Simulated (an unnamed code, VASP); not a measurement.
Cd2TeO in VASP and in the unnamed code

POSCAR

```
Cd2TeO
1.0
    4.0362731931      0.0000000000      0.0000000000
   -2.0181365965      3.4955151218      0.0000000000
    0.0000000000      0.0000000000      6.9309604627
O Te Cd
1 1 2
Direct
    0.6666666667      0.3333333333      0.0047225635
    0.3333333333      0.6666666667      0.4819767941
    0.6666666667      0.3333333333      0.6938280352
    0.3333333333      0.6666666667      0.0694726073
```

Contents of INCAR.step1:

```
PREC = Accurate
ENCUT = 520
ISMEAR = -1
SIGMA = 0.02
LREAL = False
LASPH = True
NELM = 100
NBANDS = 26
GGA = PE
ALGO = Normal
EDIFF = 1E-4
LWAVE = True
LCHARG = False
```

File INCAR.step2:

```
PREC = Accurate
ENCUT = 520
EDIFF = 1E-7
ISMEAR = -1
SIGMA = 0.02
LREAL = False
LASPH = True
NELM = 100
ALGO = Normal
ISIF = 2
LWAVE = False
LCHARG = False
METAGGA = R2SCAN
LMIXTAU = True
NBANDS = 26
ISTART = 1
```

The input KPOINTS:

```
regular mesh
0
Gamma
  12 12 4
```

Input for the unnamed code:

```yaml
crystal:
  lattice:
    - [4.0362731931, 0.0, 0.0]
    - [-2.0181365965, 3.4955151218, 0.0]
    - [0.0, 0.0, 6.9309604627]
  atoms:
    - { symbol: O, position: [0.6666666667, 0.3333333333, 0.0047225635] }
    - { symbol: Te, position: [0.3333333333, 0.6666666667, 0.4819767941] }
    - { symbol: Cd, position: [0.6666666667, 0.3333333333, 0.6938280352] }
    - { symbol: Cd, position: [0.3333333333, 0.6666666667, 0.0694726073] }
kpoints:
  mp_grid: { grid: [12, 12, 4] }
  band_path:
    path:
      - [0.0, 0.0, 0.0]
      - [0.5, 0.0, 0.0]
      - [0.3333333333, 0.3333333333, 0.0]
      - [0.0, 0.0, 0.5]
      - [0.5, 0.0, 0.5]
      - [0.3333333333, 0.3333333333, 0.5]
      - [0.2, 0.0, 0.0]
    npoints: 1
hamiltonian:
  xc: r2scan
scf:
  occupations: { method: fermi_dirac, width: 0.02 }
  n_extra_bands: 5
output:
  forces: true
  stress: true
  eigenvalues: true
```

Alike in both runs: task single point; functional r2SCAN; k mesh 12 × 12 × 4; occupations fermi-dirac, width 0.02 eV; no spin polarisation.

|  | VASP | unnamed code |
| --- | --- | --- |
| version | VASP 6.6.1 | unnamed code |
| potentials or method | VASP PAW PBE potentials, release 64 (O, Te, Cd) | plane waves, PAW |
| plane-wave cutoff (eV) | 520 | 500 |
| valence electrons in the cell | 36 | 62 |

```csv
,VASP,unnamed code,unnamed code less VASP
pressure (GPa),0.5,0.0,-0.44
largest component of the traceless stress (GPa),0.15,0.02,-0.130
rms of the force components (eV/Å),0.043,0.004,-0.0391
```

Atom by atom the forces differ by 0.041 eV/Å (rms over components). With one functional, cell and mesh, what is left measures potentials, basis and numerics. The two sets of potentials don't hold the same shells in valence.

Caveats: the PAW data sets were made with another functional, which shifts forces and pressure a little (VASP). Spin-orbit coupling is left out, which matters for the levels of Te.

How long it took:

|  | VASP | unnamed code |
| --- | --- | --- |
| wall time | not given | 27 s |
| run on | 1 core | 2 threads |
| processor | Intel Xeon Platinum 8488C (Sapphire Rapids) | not recorded |
| launch command | `mpirun -np 1 vasp_std > vasp.out` | `dft run input.yaml --threads 2 --pin off --max-ram 2211MiB --backend cpu --events-out ev --progress --plain --runs-dir out` |

Each time is that of a single run on a host shared with other jobs, which can slow it. A run may also have computed things that aren't shown. The unnamed code was a development build.
